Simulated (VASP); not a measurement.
# ZrTiO4 (P-4m2) in VASP: single point with PBE

Aim: the single point of ZrTiO4 with PBE.

Everything below comes from runs of VASP 6.6.1. Logs are shortened: lines on timing, memory, paths and dates and some standing lists are left out, and cuts for length are marked.

## Step 1: The cell of the first run

The structure is tetragonal, space group P-4m2 (No. 115). The conventional cell has a = 3.490 Å, b = 3.490 Å, c = 5.208 Å, α = 90.00°, β = 90.00°, γ = 90.00°. Ti (site symmetry -4m2) has 8 O at 1.95 to 2.37 Å within 2.6 Å. Within 2.7 Å of Zr (site symmetry -4m2) lie 8 O at 2.01 to 2.46 Å. O (site symmetry 2mm) has 2 Ti at 1.95 Å and 2 Zr at 2.46 Å and 5 O at 2.48 to 2.57 Å within 2.6 Å. Within 2.8 Å of O (site symmetry 2mm) lie 2 Zr at 2.01 Å and 2 Ti at 2.37 Å and 6 O at 2.48 to 2.73 Å.

## Step 2: Single point, PBE, non-collinear spin, zero start, spin-orbit coupling

INCAR reads:

```
SYSTEM = ZrTiO4
ALGO = Normal
EDIFF = 1E-6
ENCUT = 600
GGA = PE
GGA_COMPAT = .False.
ISIF = 2
ISMEAR = 0
LASPH = .True.
LCHARG = .False.
LMAXMIX = 4
LNONCOLLINEAR = .True.
LORBIT = 11
LORBMOM = .True.
LREAL = .False.
LSORBIT = .True.
LWAVE = .False.
MAGMOM = 0 0 0 0 0 0 0 0 0 0 0 0 0 0 0 0 0 0
NBANDS = 64
NELM = 200
PREC = Accurate
SIGMA = 0.01
```

KPOINTS reads:

```
k-points
0
Gamma
  8 8 6
  0 0 0
```

POSCAR reads:

```
ZrTiO4
1.0
    3.4904349035      0.0000000000      0.0000000000
    0.0000000000      3.4904349035      0.0000000000
    0.0000000000      0.0000000000      5.2080340734
Ti Zr O
1 1 4
Direct
    0.5000000000      0.5000000000      0.5000000000
    0.0000000000      0.0000000000      0.0000000000
    0.5000000000      0.0000000000      0.6680346489
    0.0000000000      0.5000000000      0.8080360184
    0.0000000000      0.5000000000      0.3319653511
    0.5000000000      0.0000000000      0.1919639816
```

Potentials or basis: VASP PAW PBE potentials, release 64 (Ti_sv, Zr_sv, O).

Launch:

```sh
$ cat potpaw_PBE.64/Ti_sv/POTCAR potpaw_PBE.64/Zr_sv/POTCAR potpaw_PBE.64/O/POTCAR > POTCAR
$ mpirun -np 1 vasp_ncl > vasp.out
```

OUTCAR:

```text
SYSTEM = ZrTiO4
   EDIFF = 1E-6
   ENCUT = 600
   GGA = PE
   ISIF = 2
   ISMEAR = 0
   LASPH = .True.
   LNONCOLLINEAR = .True.
   LORBIT = 11
   LREAL = .False.
   LSORBIT = .True.
   NELM = 200
   PREC = Accurate

 ion  position               nearest neighbor table
   1  0.500  0.500  0.500-   3 1.95   5 1.95   3 1.95   5 1.95   4 2.37   6 2.37   4 2.37   6 2.37

   2  0.000  0.000  0.000-   4 2.01   6 2.01   4 2.01   6 2.01   5 2.46   5 2.46   3 2.46   3 2.46

   3  0.500  0.000  0.668-   1 1.95   1 1.95   2 2.46   2 2.46
   4  0.000  0.500  0.808-   2 2.01   2 2.01   1 2.37   1 2.37
   5  0.000  0.500  0.332-   1 1.95   1 1.95   2 2.46   2 2.46
   6  0.500  0.000  0.192-   2 2.01   2 2.01   1 2.37   1 2.37

  LATTYP: Found a simple tetragonal cell.
 ALAT       =     3.4904349035
 C/A-ratio  =     1.4920874382

  Lattice vectors:

 A1 = (   3.4904349035,   0.0000000000,   0.0000000000)
 A2 = (   0.0000000000,   3.4904349035,   0.0000000000)
 A3 = (   0.0000000000,   0.0000000000,   5.2080340734)

Analysis of symmetry for initial positions (statically):
=====================================================================
 Subroutine PRICEL returns:
 Original cell was already a primitive cell.

 Routine SETGRP: Setting up the symmetry group for a
 simple tetragonal supercell.

 Subroutine GETGRP returns: Found  8 space group operations
 (whereof  8 operations were pure point group operations)
 out of a pool of 16 trial point group operations.

The static configuration has the point symmetry D_2d.

Analysis of symmetry for dynamics (positions and initial velocities):
=====================================================================
 Subroutine PRICEL returns:
 Original cell was already a primitive cell.

 Routine SETGRP: Setting up the symmetry group for a
 simple tetragonal supercell.

 Subroutine GETGRP returns: Found  8 space group operations
 (whereof  8 operations were pure point group operations)
 out of a pool of 16 trial point group operations.

The dynamic configuration has the point symmetry D_2d.

Analysis of structural, dynamic, and magnetic symmetry:
=====================================================================
 Subroutine PRICEL returns:
 Original cell was already a primitive cell.

 Routine SETGRP: Setting up the symmetry group for a
 simple tetragonal supercell.

 Subroutine GETGRP returns: Found  8 space group operations
 (whereof  8 operations were pure point group operations)
 out of a pool of 16 trial point group operations.

The overall configuration has the point symmetry D_2d.

 Subroutine INISYM returns: Found  8 space group operations
 (whereof  8 operations are pure point group operations),
 and found     1 'primitive' translations

----------------------------------------------------------------------------------------

                                     Primitive cell

  volume of cell :      63.4502

  direct lattice vectors                    reciprocal lattice vectors
     3.490434904  0.000000000  0.000000000     0.286497250  0.000000000  0.000000000
     0.000000000  3.490434904  0.000000000     0.000000000  0.286497250  0.000000000
     0.000000000  0.000000000  5.208034073     0.000000000  0.000000000  0.192011033

  length of vectors
     3.490434904  3.490434904  5.208034073     0.286497250  0.286497250  0.192011033

  position of ions in fractional coordinates (direct lattice)
     0.500000000  0.500000000  0.500000000
     0.000000000  0.000000000  0.000000000
     0.500000000  0.000000000  0.668034649
     0.000000000  0.500000000  0.808036018
     0.000000000  0.500000000  0.331965351
     0.500000000  0.000000000  0.191963982

  ion indices of the primitive-cell ions
   primitive index   ion index
                 1           1
                 2           2
                 3           3
                 4           4
                 5           5
                 6           6

----------------------------------------------------------------------------------------

 KPOINTS: k-points

[... 1635 lines left out ...]
     60      11.0501      0.00000

 [... further k-points ...]

 [bands above 60 left out]

------------------------ aborting loop because EDIFF is reached ----------------------------------------

  FORCE on cell =-STRESS in cart. coord.  units (eV):
  Direction    XX          YY          ZZ          XY          YZ          ZX
  --------------------------------------------------------------------------------------
  -------------------------------------------------------------------------------------
  Total        2.0735491      2.0735491      1.8284922      0.0000000      0.0000000      0.0000000
  in kB       52.3590798     52.3590798     46.1711608      0.0000000      0.0000000      0.0000000
  external PRESSURE =      50.2964402 kB  Pullay stress =       0.0000000 kB

 VOLUME and BASIS-vectors are now :
 -----------------------------------------------------------------------------
  energy-cutoff  :      600.00
  volume of cell :       63.45
      direct lattice vectors                 reciprocal lattice vectors
     3.490434904  0.000000000  0.000000000     0.286497250  0.000000000  0.000000000
     0.000000000  3.490434904  0.000000000     0.000000000  0.286497250  0.000000000
     0.000000000  0.000000000  5.208034073     0.000000000  0.000000000  0.192011033

 POSITION                                       TOTAL-FORCE (eV/Angst)
 -----------------------------------------------------------------------------------
      1.74522      1.74522      2.60402         0.000000     -0.000000      0.000000
      0.00000      0.00000      0.00000         0.000000     -0.000000      0.000000
      1.74522      0.00000      3.47915         0.000000      0.000000      0.099490
      0.00000      1.74522      4.20828        -0.000000     -0.000000     -0.071158
      0.00000      1.74522      1.72889         0.000000     -0.000000     -0.099490
      1.74522      0.00000      0.99975        -0.000000     -0.000000      0.071158
 -----------------------------------------------------------------------------------
    total drift:                                0.000000      0.000000      0.000000

  FREE ENERGIE OF THE ION-ELECTRON SYSTEM (eV)
  ---------------------------------------------------
  free  energy   TOTEN  =       -54.9212693413 eV

  energy  without entropy=      -54.9212693413  energy(sigma->0) =      -54.92126934

 orbital moment (x)

 # of ion     p       d       tot
 ----------------------------------------
  1         0.000   0.000   0.000
  2         0.000   0.000   0.000
  3         0.000   0.000   0.000
  4         0.000   0.000   0.000
  5        -0.000   0.000  -0.000
  6        -0.000   0.000  -0.000
 ----------------------------------------
           -0.000   0.000   0.000

 orbital moment (y)

 # of ion     p       d       tot
 ----------------------------------------
  1         0.000   0.000   0.000
  2        -0.000  -0.000  -0.000
  3        -0.000   0.000  -0.000
  4        -0.000   0.000  -0.000
  5        -0.000   0.000  -0.000
  6        -0.000   0.000  -0.000
 ----------------------------------------
           -0.000   0.000   0.000

 orbital moment (z)

 # of ion     p       d       tot
 ----------------------------------------
  1         0.000  -0.000  -0.000
  2         0.000   0.000   0.000
  3        -0.000   0.000  -0.000
  4         0.000   0.000   0.000
  5        -0.000   0.000  -0.000
  6         0.000   0.000   0.000
 ----------------------------------------
           -0.000   0.000   0.000

 Spin-Orbit-Coupling matrix elements

 Ion:    1  E_soc:     -0.0100974
 l=   1
     0.0000000    -0.0016290    -0.0016187
    -0.0016290     0.0000000    -0.0016290
    -0.0016187    -0.0016290     0.0000000
 l=   2
     0.0000000    -0.0000095     0.0000000    -0.0000095    -0.0000483
    -0.0000095     0.0000000    -0.0000316    -0.0000148    -0.0000133
     0.0000000    -0.0000316     0.0000000    -0.0000316     0.0000000
    -0.0000095    -0.0000148    -0.0000316     0.0000000    -0.0000133
    -0.0000483    -0.0000133     0.0000000    -0.0000133     0.0000000
 l=   3
     0.0000000     0.0000000     0.0000000     0.0000000     0.0000000     0.0000000     0.0000000
     0.0000000     0.0000000     0.0000000     0.0000000     0.0000000     0.0000000     0.0000000
     0.0000000     0.0000000     0.0000000     0.0000000     0.0000000     0.0000000     0.0000000
     0.0000000     0.0000000     0.0000000     0.0000000     0.0000000     0.0000000     0.0000000
[... 89 lines left out ...]
 l=   2
     0.0000000     0.0000000     0.0000000     0.0000000     0.0000000
     0.0000000     0.0000000     0.0000000     0.0000000     0.0000000
     0.0000000     0.0000000     0.0000000     0.0000000     0.0000000
     0.0000000     0.0000000     0.0000000     0.0000000     0.0000000
     0.0000000     0.0000000     0.0000000     0.0000000     0.0000000
 l=   3
     0.0000000     0.0000000     0.0000000     0.0000000     0.0000000     0.0000000     0.0000000
     0.0000000     0.0000000     0.0000000     0.0000000     0.0000000     0.0000000     0.0000000
     0.0000000     0.0000000     0.0000000     0.0000000     0.0000000     0.0000000     0.0000000
     0.0000000     0.0000000     0.0000000     0.0000000     0.0000000     0.0000000     0.0000000
     0.0000000     0.0000000     0.0000000     0.0000000     0.0000000     0.0000000     0.0000000
     0.0000000     0.0000000     0.0000000     0.0000000     0.0000000     0.0000000     0.0000000
     0.0000000     0.0000000     0.0000000     0.0000000     0.0000000     0.0000000     0.0000000

 total charge

# of ion       s       p       d       tot
------------------------------------------
    1        2.194   6.213   1.690  10.096
    2        2.196   6.064   1.505   9.765
    3        1.567   3.489   0.000   5.057
    4        1.571   3.536   0.000   5.106
    5        1.567   3.489   0.000   5.057
    6        1.571   3.536   0.000   5.106
--------------------------------------------------
tot         10.666  26.326   3.195  40.187

 magnetization (x)

# of ion       s       p       d       tot
------------------------------------------
    1        0.000   0.000   0.000   0.000
    2        0.000   0.000   0.000   0.000
    3        0.000   0.000   0.000   0.000
    4        0.000   0.000   0.000   0.000
    5        0.000   0.000   0.000   0.000
    6        0.000   0.000   0.000   0.000
--------------------------------------------------
tot          0.000   0.000   0.000   0.000

 magnetization (y)

# of ion       s       p       d       tot
------------------------------------------
    1       -0.000   0.000  -0.000  -0.000
    2        0.000   0.000   0.000   0.000
    3        0.000  -0.000   0.000  -0.000
    4        0.000   0.000   0.000   0.000
    5        0.000  -0.000   0.000  -0.000
    6       -0.000   0.000   0.000  -0.000
--------------------------------------------------
tot         -0.000  -0.000   0.000   0.000

 magnetization (z)

# of ion       s       p       d       tot
------------------------------------------
    1        0.000   0.000   0.000   0.000
    2        0.000   0.000  -0.000  -0.000
    3       -0.000   0.000   0.000   0.000
    4        0.000  -0.000   0.000  -0.000
    5       -0.000   0.000   0.000   0.000
    6        0.000  -0.000   0.000  -0.000
--------------------------------------------------
tot          0.000   0.000  -0.000  -0.000
```

It took 7.7 min on 1 thread of Intel Xeon 6975P-C (Granite Rapids), shared host; peak memory 0.69 GiB.

What came out:

```
Free energy                                           : -54.9213 eV
Pressure                                              : 5.0 GPa
Largest force                                         : 0.099 eV/Å
Net moment                                            : 0.00 μB per cell
Valence electrons inside the program's atomic spheres : Ti 10.10; Zr 9.77; O 5.06, 5.11 (each value once)
```

Forces on the atoms (eV/Å):
```
Ti   0.000  0.000  0.000
Zr   0.000  0.000  0.000
O    0.000  0.000  0.099
O    0.000  0.000 -0.071
O    0.000  0.000 -0.099
O    0.000  0.000  0.071
```

Stress tensor (GPa, compression positive):
```
5.24 0.00 0.00
0.00 5.24 0.00
0.00 0.00 4.62
```

Moments on the atoms (μB; x, y, z):
```
Ti  0.00 0.00 0.00
Zr  0.00 0.00 0.00
O   0.00 0.00 0.00
O   0.00 0.00 0.00
O   0.00 0.00 0.00
O   0.00 0.00 0.00
```

Caveat: the cell stands under pressure.
